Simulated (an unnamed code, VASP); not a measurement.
# BaZrO3 in two plane-wave programs, part 2 of 2

One calculation is typed for both programs; each brings its own data sets. How far apart do they land? The cell is taken from a series of runs on this material, whose earlier steps may have relaxed, scaled, displaced or heated it; both programs get it as it stands.

VASP 6.6.1 and the unnamed code.

So far: Starting point; the unnamed code: relaxation of cell and atoms, LDA; VASP: relaxation of cell and atoms, LDA.

**3. VASP: relaxation of cell and atoms, LDA (continued)**

Level of this step: VASP Kohn-Sham DFT of a periodic cell, LDA, VASP PAW LDA potentials, recommended; plane waves and PAW (Ba_sv, Zr_sv, O) (VASP).

Numbers of over 12 decimals in the logs are rounded to 6 here.

Parts of OUTCAR (step 3):

```text
 ion  position               nearest neighbor table
   1  0.000  0.000  0.000-   3 3.01   4 3.01   5 3.01   4 3.01   5 3.01   3 3.01   5 3.01   5 3.01
                             3 3.01   4 3.01   4 3.01   3 3.01   2 3.69   2 3.69   2 3.69   2 3.69
   2  0.500  0.500  0.500-   3 2.13   4 2.13   5 2.13   3 2.13   4 2.13   5 2.13   1 3.69   1 3.69
                             1 3.69   1 3.69   1 3.69   1 3.69   1 3.69   1 3.69
   3  0.500  0.500  0.000-   2 2.13   2 2.13   1 3.01   1 3.01   1 3.01   1 3.01
   4  0.500  0.000  0.500-   2 2.13   2 2.13   1 3.01   1 3.01   1 3.01   1 3.01
   5  0.000  0.500  0.500-   2 2.13   2 2.13   1 3.01   1 3.01   1 3.01   1 3.01

----------------------------------------------------------------------------------------

  volume of cell :      77.1456

  direct lattice vectors                    reciprocal lattice vectors
     4.257000000  0.000000000  0.000000000     0.234907212  0.000000000  0.000000000
     0.000000000  4.257000000  0.000000000     0.000000000  0.234907212  0.000000000
     0.000000000  0.000000000  4.257000000     0.000000000  0.000000000  0.234907212

 Following reciprocal coordinates:
            Coordinates               Weight
  0.000000  0.000000  0.000000      1.000000
  0.166667  0.000000  0.000000      6.000000
  0.333333  0.000000  0.000000      6.000000
  0.500000  0.000000  0.000000      3.000000
  0.166667  0.166667  0.000000     12.000000
  0.333333  0.166667  0.000000     24.000000
  0.500000  0.166667  0.000000     12.000000
  0.333333  0.333333  0.000000     12.000000
  0.500000  0.333333  0.000000     12.000000
  0.500000  0.500000  0.000000      3.000000
  0.166667  0.166667  0.166667      8.000000
  0.333333  0.166667  0.166667     24.000000
  0.500000  0.166667  0.166667     12.000000
[...]
14       1.3544      2.00000
     15       1.4650      2.00000
     16       1.7224      2.00000
     17       2.2665      2.00000
     18       2.7423      2.00000
     19       2.8556      2.00000
     20       2.8873      2.00000
     21       8.1127      0.00000
     22       8.7454      0.00000
     23       8.9522      0.00000
     24      10.3768      0.00000

 k-point    13 :       0.5000    0.1667    0.1667
  band No.  band energies     occupation
      1     -42.8566      2.00000
      2     -21.6337      2.00000
      3     -21.3008      2.00000
      4     -21.2980      2.00000
      5     -21.1969      2.00000
      6     -12.3177      2.00000
      7     -11.8981      2.00000
      8     -11.1498      2.00000
      9      -6.6878      2.00000
     10      -6.5169      2.00000
     11      -6.4367      2.00000
     12      -0.1129      2.00000
     13       0.6046      2.00000
     14       1.2506      2.00000
     15       1.3489      2.00000
     16       1.6614      2.00000
     17       2.3508      2.00000
     18       2.6594      2.00000
     19       2.7821      2.00000
     20       2.7857      2.00000
     21       8.2383      0.00000
     22       9.4963      0.00000
     23       9.5012      0.00000
     24      10.7739      0.00000

 k-point    14 :       0.3333    0.3333    0.1667
  band No.  band energies     occupation
      1     -42.8557      2.00000
      2     -21.5338      2.00000
      3     -21.4403      2.00000
      4     -21.3049      2.00000
      5     -21.2121      2.00000
      6     -12.1054      2.00000
      7     -11.5078      2.00000
      8     -11.4658      2.00000
      9      -6.7441      2.00000
     10      -6.7275      2.00000
     11      -6.4074      2.00000
     12       0.3069      2.00000
     13       0.4777      2.00000
     14       0.6318      2.00000
     15       1.2747      2.00000
     16       1.2830      2.00000
     17       2.0688      2.00000
     18       2.6886      2.00000
     19       2.8998      2.00000
     20       3.2900      2.00000
     21       8.9865      0.00000
     22       9.0385      0.00000
     23       9.4058      0.00000
     24      10.9464      0.00000

 k-point    15 :       0.5000    0.3333    0.1667
  band No.  band energies     occupation
      1     -42.8547      2.00000
      2     -21.5578      2.00000
      3     -21.4388      2.00000
      4     -21.2950      2.00000
      5     -21.2514      2.00000
      6     -12.0816      2.00000
      7     -11.5003      2.00000
      8     -11.1950      2.00000
      9      -6.7893      2.00000
     10      -6.7015      2.00000
     11      -6.5089      2.00000
     12      -0.1288      2.00000
     13       0.2122      2.00000
     14       0.5254      2.00000
     15       1.1742      2.00000
     16       1.2223      2.00000
     17       2.1069      2.00000
     18       2.7620      2.00000
     19       2.8354      2.00000
     20       3.3989      2.00000
     21       9.1095      0.00000
     22       9.5674      0.00000
     23       9.9482      0.00000
     24      10.6236      0.00000

------------------------ aborting loop because EDIFF is reached ----------------------------------------

  FORCE on cell =-STRESS in cart. coord.  units (eV):
  Direction    XX          YY          ZZ          XY          YZ          ZX
  --------------------------------------------------------------------------------------
  augment    16.85686    16.85686    16.85686    -0.00000     0.00000     0.00000
  -------------------------------------------------------------------------------------
  Total        0.0127093      0.0127093      0.0127093      0.0000000      0.0000000      0.0000000
  in kB        0.2834089      0.2834089      0.2834089      0.0000000      0.0000000      0.0000000
  external PRESSURE =       0.2834089 kB  Pullay stress =       0.0000000 kB

 VOLUME and BASIS-vectors are now :
 -----------------------------------------------------------------------------
  energy-cutoff  :      600.00
  volume of cell :       71.85
      direct lattice vectors                 reciprocal lattice vectors
     4.157250217  0.000000000 -0.000000000     0.240543616 -0.000000000 -0.000000000
     0.000000000  4.157250217 -0.000000000    -0.000000000  0.240543616  0.000000000
     0.000000000 -0.000000000  4.157250217     0.000000000  0.000000000  0.240543616

 POSITION                                       TOTAL-FORCE (eV/Angst)
 -----------------------------------------------------------------------------------
      0.00000      0.00000      0.00000        -0.000000      0.000000      0.000000
      2.07863      2.07863      2.07863         0.000000     -0.000000      0.000000
      2.07863      2.07863     -0.00000        -0.000000      0.000000      0.000000
      2.07863      0.00000      2.07863         0.000000     -0.000000      0.000000
      0.00000      2.07863      2.07863         0.000000     -0.000000      0.000000
 -----------------------------------------------------------------------------------
    total drift:                                0.000000      0.000000      0.000000

  FREE ENERGIE OF THE ION-ELECTRON SYSTEM (eV)
  ---------------------------------------------------
  free  energy   TOTEN  =       -45.7589190317 eV

  energy  without entropy=      -45.7589190316  energy(sigma->0) =      -45.75891903

 reached required accuracy - stopping structural energy minimisation

[... 5 further parts left out ...]
```

**4. Side by side**

Known differences besides the potentials themselves: the two LDA forms differ slightly; the cutoff is 420 eV in the unnamed code and 600 eV in VASP; VASP's log shows a relativistic correction to its local exchange, the unnamed code's none; the unnamed code adds a Pulay correction to the stress that steers its cell, VASP none. Total energies have different zeros and are not compared.

Both answers:

| quantity | unnamed code | VASP | difference |
| --- | --- | --- | --- |
| volume (Å³) | 71.34 | 71.85 | -0.71 % |
| edge a after relaxation, in the typed setting (Å) | 4.147 | 4.157 | -0.24 % |

**5. Summary of results**

```json
{
 "difference in volume (relaxation of cell and atoms, LDA)": "-0.71 %"
}
```

**Reading.** The difference in volume is -0.71 % (relaxation of cell and atoms, LDA), within the 1.2 % picked in this series as the mark of a large difference, as far as the stopping tolerances let one tell. Such differences can come from data sets, numerical settings and the points named under the comparisons, not from the functional's error against experiment.

Measured cost of the runs behind these results (cell relaxation, LDA, BaZrO3, 5 atoms, k-mesh 6×6×6), on shared hosts:

| program | cutoff | hardware | wall time |
| --- | --- | --- | --- |
| VASP | 600 eV | 1 MPI rank of an x86-64 processor (model not recorded) | not given |
| unnamed code | 420 eV | 4 threads of Arm Neoverse V1 | 7.8 s |

[Lines on the potential files, build, host, timing and source positions are cut from VASP's logs without a mark.]

[Logs are printed without paths, hosts, clocks, repeated set-up lines and the standing remarks that a program may print on its own settings, such as how far it seeks lower states.]

[Hosts, paths, dates, database ids (printed as entryN), source tags and the programs' standing remarks are cut or masked in the printed files.]

[VASP runs that did not converge can be left out without a line of their own.]
